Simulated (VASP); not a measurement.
# InGaO2 (Amm2) in VASP: further runs

One crystal, InGaO2, is run at these levels: PBE; tasks: relaxation of cell and atoms.

Everything below comes from runs of VASP 6.6.1. Logs are shortened: lines on timing, memory, paths and dates and some standing lists are left out, and cuts for length are marked.

### 1 The structure

It takes space group Amm2 (No. 38, orthorhombic). Conventional cell: a = 3.843 Å, b = 4.442 Å, c = 6.006 Å, α = 90.00°, β = 90.00°, γ = 90.00°. In (site symmetry mm2) has 8 O at 2.73 to 2.74 Å and 6 Ga at 3.01 to 3.02 Å as nearest neighbours. Ga (site symmetry mm2) is surrounded by 4 O at 1.93 to 1.98 Å. O (site symmetry m) is surrounded by 1 O at 1.33 Å.

The cell was built by a generator and needn't be a form met in nature.

### 2 Relaxation of cell and atoms, PBE

Contents of INCAR:

```
  ALGO = Fast
  EDIFF = 1E-4
  EDIFFG = -0.08
  ENCUT = 520
  GGA = PE
  IBRION = 2
  ISIF = 3
  ISMEAR = 0
  LASPH = True
  LCHARG = False
  LREAL = False
  LWAVE = False
  NELM = 60
  NSW = 24
  PREC = Normal
  SIGMA = 0.15
```

Contents of KPOINTS:

```
k-points
0
Gamma
  4 4 4
```

Contents of POSCAR:

```
InGaO2
1.0
    3.8430733600      0.0000000000      0.0000000000
    0.0000000000      2.2208150100      3.0030123300
    0.0000000000     -2.2208150100      3.0030123300
In Ga O
1 1 2
Direct
    0.0000000000      0.0024293400      0.0024293400
    0.5000000000      0.6138842100      0.6138842100
    0.5000000000      0.4546212600      0.1540652100
    0.5000000000      0.1540652100      0.4546212600
```

Potentials or basis: VASP PAW PBE potentials, release 64 (In_d, Ga_d, O).

The run is started by

```
> cat potpaw_PBE.64/In_d/POTCAR potpaw_PBE.64/Ga_d/POTCAR potpaw_PBE.64/O/POTCAR > POTCAR
> mpirun -np 1 vasp_std > vasp.out
```

OUTCAR:

```text
EDIFF = 1E-4
   EDIFFG = -0.08
   ENCUT = 520
   GGA = PE
   IBRION = 2
   ISIF = 3
   ISMEAR = 0
   LASPH = True
   LREAL = False
   NELM = 60
   NSW = 24
   PREC = Normal

 ion  position               nearest neighbor table
   1  0.000  0.002  0.002-   3 2.73   4 2.73   3 2.73   4 2.73   4 2.74   3 2.74   4 2.74   3 2.74
                             2 3.01   2 3.01   2 3.01   2 3.01   2 3.02   2 3.02
   2  0.500  0.614  0.614-   4 1.93   3 1.93   3 1.98   4 1.98   1 3.01   1 3.01   1 3.01   1 3.01
                             1 3.02   1 3.02
   3  0.500  0.455  0.154-   4 1.33   2 1.93   2 1.98   1 2.73   1 2.73   1 2.74   1 2.74
   4  0.500  0.154  0.455-   3 1.33   2 1.93   2 1.98   1 2.73   1 2.73   1 2.74   1 2.74

  LATTYP: Found a base centered orthorhombic cell.
 ALAT       =     4.4416300200
 B/A-ratio  =     1.3522118306
 C/A-ratio  =     0.8652394150

  Lattice vectors:

 A1 = (   0.0000000000,   2.2208150100,  -3.0030123300)
 A2 = (   0.0000000000,   2.2208150100,   3.0030123300)
 A3 = (   3.8430733600,   0.0000000000,   0.0000000000)

Analysis of symmetry for initial positions (statically):
=====================================================================
 Subroutine PRICEL returns:
 Original cell was already a primitive cell.

 Routine SETGRP: Setting up the symmetry group for a
 base centered orthorhombic supercell.

 Subroutine GETGRP returns: Found  4 space group operations
 (whereof  4 operations were pure point group operations)
 out of a pool of  8 trial point group operations.

The static configuration has the point symmetry C_2v.

Analysis of symmetry for dynamics (positions and initial velocities):
=====================================================================
 Subroutine PRICEL returns:
 Original cell was already a primitive cell.

 Routine SETGRP: Setting up the symmetry group for a
 base centered orthorhombic supercell.

 Subroutine GETGRP returns: Found  4 space group operations
 (whereof  4 operations were pure point group operations)
 out of a pool of  8 trial point group operations.

The dynamic configuration has the point symmetry C_2v.

 Subroutine INISYM returns: Found  4 space group operations
 (whereof  4 operations are pure point group operations),
 and found     1 'primitive' translations

----------------------------------------------------------------------------------------

                                     Primitive cell

[... 85 lines left out ...]
   LNONCOLLINEAR =      F non collinear calculations
   LSORBIT =      F    spin-orbit coupling
   LASPH  =      T    aspherical Exc in radial PAW
   ENCUT  =  520.0 eV  38.22 Ry    6.18 a.u.   7.15  6.94  6.94*2*pi/ulx,y,z
   NELM   =     60;   NELMIN=  2; NELMDL= -5     # of ELM steps
   EDIFF  = 0.1E-03   stopping-criterion for ELM
   LREAL  =      F    real-space projection
   EDIFFG = -.8E-01   stopping-criterion for IOM
   NSW    =     24    number of steps for IOM
   IBRION =      2    ionic relax: 0-MD 1-quasi-New 2-CG
   NFREE  =      1    steps in history (QN), initial steepest desc. (CG)
   ISIF   =      3    stress and relaxation
   ISYM   =      2    0-nonsym 1-usesym 2-fastsym
   POTIM  = 0.5000    time-step for ionic-motion
   TEBEG  =    0.0;   TEEND  =   0.0 temperature during run
   PSTRESS=    0.0 pullay stress
   NELECT =      38.0000    total number of electrons
   NUPDOWN=      -1.0000    fix difference up-down
   EMIN   =  10.00;   EMAX   =-10.00  energy-range for DOS
   EFERMI =   0.00;   METHOD = LEGACY
   ISMEAR =     0;   SIGMA  =   0.15  broadening in eV -4-tet -1-fermi 0-gaus
   EFERMI_NEDOS =   21; number of points for ismear=-14 and -15
   IALGO  =     68    algorithm
   IMIX   =      4    mixing-type and parameters
     AMIX     =   0.40;   BMIX     =  1.00
     AMIX_MAG =   1.60;   BMIX_MAG =  1.00
  volume/ion in A,a.u.               =      12.81        86.48
  Fermi-wavevector in a.u.,A,eV,Ry     =   1.481642  2.799898 29.868370  2.195263
  Thomas-Fermi vector in A             =   2.595527
   LORBIT       =      0    0 simple, 1 ext, 2 COOP (PROOUT), +10 PAW based schemes
   GGA     = PE    functional components
   LHFCALC =     F    Hartree Fock is set to
   AEXX    =    0.0000 exact exchange contribution
   IVDW    =     0    specifies the selected vdW correction
   LEPSILON=     F    determine dielectric tensor
   LRPA    =     F    only Hartree local field effects (RPA)
 conjugate gradient relaxation of ions
 non-spin polarized calculation
 RMM-DIIS sequential band-by-band and
 Gauss-broadening in eV      SIGMA  =   0.15
  energy-cutoff  :      520.00
  volume of cell :       51.26
 maximum number of plane-waves:      1390
   NGX = 15   NGY = 13   NGZ = 13

--------------------------------------- Ionic step        1  -------------------------------------------

 number of electron      38.0000010 magnetization

 Free energy of the ion-electron system (eV)
  ---------------------------------------------------
  ext. energy  EPLUGINS =         0.00000000
  ---------------------------------------------------
  free energy    TOTEN  =       -13.34553495 eV

  energy without entropy =      -13.32815521  energy(sigma->0) =      -13.33684508

------------------------ aborting loop because EDIFF is reached ----------------------------------------

  FORCE on cell =-STRESS in cart. coord.  units (eV):
  Direction    XX          YY          ZZ          XY          YZ          ZX
  --------------------------------------------------------------------------------------
  -------------------------------------------------------------------------------------
  Total        7.0390667     22.1100261     14.7188701      0.0000000      0.0000000      0.0000000
  in kB      220.0125689    691.0694084    460.0519610      0.0000000      0.0000000      0.0000000
  external PRESSURE =     457.0446461 kB  Pullay stress =       0.0000000 kB
[... 1204 lines left out ...]
     22       8.0975      0.00000
     23       8.6426      0.00000

[... ionic steps 4 to 19 ...]

--------------------------------------- Ionic step       20  -------------------------------------------

 number of electron      38.0000027 magnetization

------------------------ aborting loop because EDIFF is reached ----------------------------------------
[... 71 lines left out ...]
--------------------------------------- Ionic step       22  -------------------------------------------

 number of electron      38.0000013 magnetization

 Free energy of the ion-electron system (eV)
  ---------------------------------------------------
  ext. energy  EPLUGINS =         0.00000000
  ---------------------------------------------------
  free energy    TOTEN  =       -18.50996481 eV

  energy without entropy =      -18.50112293  energy(sigma->0) =      -18.50554387

 E-fermi :   5.3274     XC(G=0): -10.4424

 val. band max:        5.2388320172   @ k =   0.0000   0.5000  -0.0000
 cond. band min:       5.3338533938   @ k =   0.5000   0.0000   0.0000
 fundamental gap:      0.0950213766
 Fermi energy:         5.3273964976
[... 575 lines left out ...]
  FREE ENERGIE OF THE ION-ELECTRON SYSTEM (eV)
  ---------------------------------------------------
  free  energy   TOTEN  =       -18.5099648129 eV

  energy  without entropy=      -18.5011229347  energy(sigma->0) =      -18.50554387

 reached required accuracy - stopping structural energy minimisation
```

It took 2.1 min on 1 thread of Intel Xeon Platinum 8488C (Sapphire Rapids), shared host; peak memory 0.15 GiB.

Results:

```
Free energy                            : -18.5100 eV
Relaxed volume                         : 15.48 Å³/atom
Relaxed cell                           : a = 4.253 Å, b = 3.816 Å, c = 3.816 Å, α = 88.52°, β = 90.00°, γ = 90.00°
Space group after relaxing (to 0.05 Å) : Amm2 (No. 38)
Energy gained by relaxing              : 1291.1 meV/atom
Ionic steps                            : 22
Pressure after relaxing                : 0.4 GPa
Largest force after relaxing           : 0.058 eV/Å
Band gap on the k mesh                 : none (metal or under the smearing width)
```

Forces in eV/Å, atoms in the order of the input:
```
In   0.000  0.000 -0.003
Ga   0.000  0.000  0.058
O    0.000 -0.045 -0.027
O    0.000  0.045 -0.027
```

Step by step:
```tsv
step	energy change (eV)	largest force (eV/Å)	pressure (GPa)	volume (Å³)
1	0.0000	5.6674	45.70	51.26
2	-2.4627	1.9799	-15.98	82.95
3	-3.1003	2.6765	-4.74	69.35
4	-3.1034	2.5251	-6.92	70.61
5	-3.1043	2.5860	-6.34	70.11
6	-4.1854	1.0663	-5.18	67.37
7	-4.3888	1.9302	-2.15	66.12
8	-4.4064	2.3800	-0.82	65.64
9	-4.8062	1.6795	-3.26	63.77
10	-4.9289	0.7561	-2.75	61.71
11	-4.9313	1.0346	-2.73	62.09
12	-5.0289	0.9851	5.17	58.58
13	-5.0598	0.4523	1.77	59.64
14	-5.1290	0.2609	0.36	60.77
15	-5.1438	0.2016	-0.32	61.41
16	-5.1445	0.1955	-0.38	61.55
17	-5.1540	0.1546	-0.41	61.32
18	-5.1561	0.1991	0.45	60.93
19	-5.1573	0.2392	1.35	61.05
20	-5.1609	0.1161	0.97	61.27
21	-5.1633	0.0583	0.77	61.48
22	-5.1644	0.0575	0.40	61.91
```

Final structure:
```yaml
crystal:
  lattice:
    - [4.25332, 0.00000, 0.00000]
    - [0.00000, 2.66328, 2.73277]
    - [0.00000, -2.66328, 2.73277]
  atoms:
    - { symbol: In, position: [0.00000, 0.04916, 0.04916] }
    - { symbol: Ga, position: [0.50000, 0.55399, 0.55399] }
    - { symbol: O, position: [0.50000, 0.56603, 0.05582] }
    - { symbol: O, position: [0.50000, 0.05582, 0.56603] }
```

Caveat: the k mesh is coarse (spacing up to 0.44 Å⁻¹), so the values aren't converged; the volume moved by over 15 % at a fixed basis, so the end points are rough; the relaxation stopped at a loose force limit of 0.08 eV/Å, so its end isn't a converged minimum.

### 3 Relaxation of cell and atoms, PBE

This run uses another cell than the first one, of 13.52 Å³/atom, 1.055 times its volume.

INCAR is that of step 2.

Contents of KPOINTS:

```
k-points
0
Gamma
  6 6 6
```

Contents of POSCAR:

```
InGaO2
1.0
    1.5500000000      0.8948929200      6.5000000000
   -1.5500000000      0.8948929200      6.5000000000
    0.0000000000     -1.7897858300      6.5000000000
In Ga O
1 1 2
Direct
    0.0000000000      0.0000000000      0.0000000000
    0.5000000000      0.5000000000      0.5000000000
    0.1180000000      0.1180000000      0.1180000000
    0.8820000000      0.8820000000      0.8820000000
```

Potentials or basis: VASP PAW PBE potentials, release 64 (In_d, Ga_d, O).

The run is started by

```
> cat potpaw_PBE.64/In_d/POTCAR potpaw_PBE.64/Ga_d/POTCAR potpaw_PBE.64/O/POTCAR > POTCAR
> mpirun -np 1 vasp_std > vasp.out
```

OUTCAR:

```text
EDIFF = 1E-4
   EDIFFG = -0.08
   ENCUT = 520
   GGA = PE
   IBRION = 2
   ISIF = 3
   ISMEAR = 0
   LASPH = True
   LREAL = False
   NELM = 60
   NSW = 24
   PREC = Normal

 ion  position               nearest neighbor table
   1  0.000  0.000  0.000-   3 2.30   4 2.30
   2  0.500  0.500  0.500-   3 2.03   4 2.03   3 2.03   3 2.03   4 2.03   4 2.03
   3  0.118  0.118  0.118-   2 2.03   2 2.03   2 2.03   1 2.30
   4  0.882  0.882  0.882-   2 2.03   2 2.03   2 2.03   1 2.30

  LATTYP: Found a trigonal (rhomboedric) cell.
 ALAT       =     6.7419087311
 COS(alpha) =     0.8942871811

  Lattice vectors:

 A1 = (   1.5500000000,   0.8948929200,   6.5000000000)
 A2 = (  -1.5500000000,   0.8948929200,   6.5000000000)
 A3 = (   0.0000000000,  -1.7897858300,   6.5000000000)

Analysis of symmetry for initial positions (statically):
[... 297 lines left out ...]
  ---------------------------------------------------
  ext. energy  EPLUGINS =         0.00000000
  ---------------------------------------------------
  free energy    TOTEN  =       -21.00440247 eV

  energy without entropy =      -20.99910057  energy(sigma->0) =      -21.00175152

 E-fermi :   7.0765     XC(G=0): -11.2578

 val. band max:        6.8872315825   @ k =  -0.3333   0.1667   0.1667
 cond. band min:       7.1511100612   @ k =  -0.3333   0.3333   0.0000
 fundamental gap:      0.2638784787
 Fermi energy:         7.0765057291

 k-point     1 :       0.0000    0.0000    0.0000
  band No.  band energies     occupation
      1     -13.1863      2.00000
      2     -11.4179      2.00000
      3      -8.0787      2.00000
      4      -8.0316      2.00000
      5      -8.0316      2.00000
      6      -7.5723      2.00000
[... 613 lines left out ...]
     22      12.1515      0.00000
     23      13.0790      0.00000

 [... further k-points ...]
[... 5 lines left out ...]
  --------------------------------------------------------------------------------------
  -------------------------------------------------------------------------------------
  Total        0.2323493      0.2323493     -0.1571014      0.0000000     -0.0000000     -0.0000000
  in kB        7.0247052      7.0247052     -4.7497061      0.0000000     -0.0000000     -0.0000000
  external PRESSURE =       3.0999014 kB  Pullay stress =       0.0000000 kB
[... 19 lines left out ...]
  FREE ENERGIE OF THE ION-ELECTRON SYSTEM (eV)
  ---------------------------------------------------
  free  energy   TOTEN  =       -21.0044024726 eV

  energy  without entropy=      -20.9991005651  energy(sigma->0) =      -21.00175152

 reached required accuracy - stopping structural energy minimisation
```

OSZICAR:

```text
N       E                     dE             d eps       ncg     rms          rms(c)
DAV:   1     0.367539933604E+03    0.36754E+03   -0.19474E+04  1526   0.265E+03
DAV:   2     0.213884438617E+02   -0.34615E+03   -0.33477E+03  1676   0.546E+02
DAV:   3    -0.228638228997E+02   -0.44252E+02   -0.43794E+02  1798   0.183E+02
[... 33 lines left out ...]
RMM:   3    -0.210084944402E+02    0.29023E-01   -0.12584E-01  1802   0.401E+00    0.426E-01
RMM:   4    -0.210043378437E+02    0.41566E-02   -0.20111E-02  1924   0.136E+00    0.235E-01
RMM:   5    -0.210043477608E+02   -0.99170E-05   -0.67626E-03  1848   0.932E-01    0.682E-02
RMM:   6    -0.210043289877E+02    0.18773E-04   -0.22030E-03  1834   0.477E-01    0.113E-01
RMM:   7    -0.210044024726E+02   -0.73485E-04   -0.91396E-04  1438   0.250E-01
   4 F= -.21004402E+02 E0= -.21001752E+02  d E =-.521358E-02
```

CONTCAR:

```text
InGaO2
   1.00000000000000
     1.5179824918629254    0.8764076030945782    6.6389537065884570
    -1.5179824918629254    0.8764076030945782    6.6389537065884570
     0.0000000000000000   -1.7528151961865595    6.6389537065592190
  In              Ga              O
     1     1     2
Direct
     1.0000000000000000    1.0000000000000000    0.0000000000000000
     0.5000000000000000    0.5000000000000000    0.5000000000000000
     0.1153933806379327    0.1153933806379327    0.1153933806379658
     0.8846066193620673    0.8846066193620673    0.8846066193620343

  0.00000000E+00  0.00000000E+00  0.00000000E+00
  0.00000000E+00  0.00000000E+00  0.00000000E+00
  0.00000000E+00  0.00000000E+00  0.00000000E+00
  0.00000000E+00  0.00000000E+00  0.00000000E+00
```

Wall time 2.1 min (1 thread of Intel Xeon Platinum 8488C (Sapphire Rapids), shared host); peak memory 0.27 GiB.

Results:

| Property | Result |
| --- | --- |
| Free energy | -21.0044 eV |
| Relaxed volume | 13.25 Å³/atom |
| Relaxed cell | a = 6.866 Å, b = 6.866 Å, c = 6.866 Å, α = 25.54°, β = 25.54°, γ = 25.54° |
| Space group after relaxing (to 0.05 Å) | R-3m (No. 166) |
| Energy gained by relaxing | 17.9 meV/atom |
| Ionic steps | 4 |
| Pressure after relaxing | 0.3 GPa |
| Largest force after relaxing | 0.069 eV/Å |
| Band gap on the k mesh | none (metal or under the smearing width) |

Forces on the atoms (eV/Å):
```
In   0.000  0.000  0.000
Ga   0.000  0.000  0.000
O    0.000  0.000 -0.069
O    0.000  0.000  0.069
```

Step by step:
| step | energy change (eV) | largest force (eV/Å) | pressure (GPa) | volume (Å³) |
| --- | --- | --- | --- | --- |
| 1 | 0.0000 | 0.7873 | 0.42 | 54.10 |
| 2 | -0.0647 | 0.1270 | -1.74 | 54.36 |
| 3 | -0.0665 | 0.0005 | -2.12 | 54.40 |
| 4 | -0.0717 | 0.0695 | 0.31 | 52.99 |

Final structure:
```
In Ga O
1.0
     1.51798    0.87641    6.63895
    -1.51798    0.87641    6.63895
     0.00000   -1.75282    6.63895
In Ga O
1 1 2
Direct
  0.00000 0.00000 0.00000
  0.50000 0.50000 0.50000
  0.11539 0.11539 0.11539
  0.88461 0.88461 0.88461
```

Caveat: the k mesh is coarse (spacing up to 0.39 Å⁻¹), so the values aren't converged; the relaxation stopped at a loose force limit of 0.08 eV/Å, so its end isn't a converged minimum.

(Continued in part 2 of 2.)
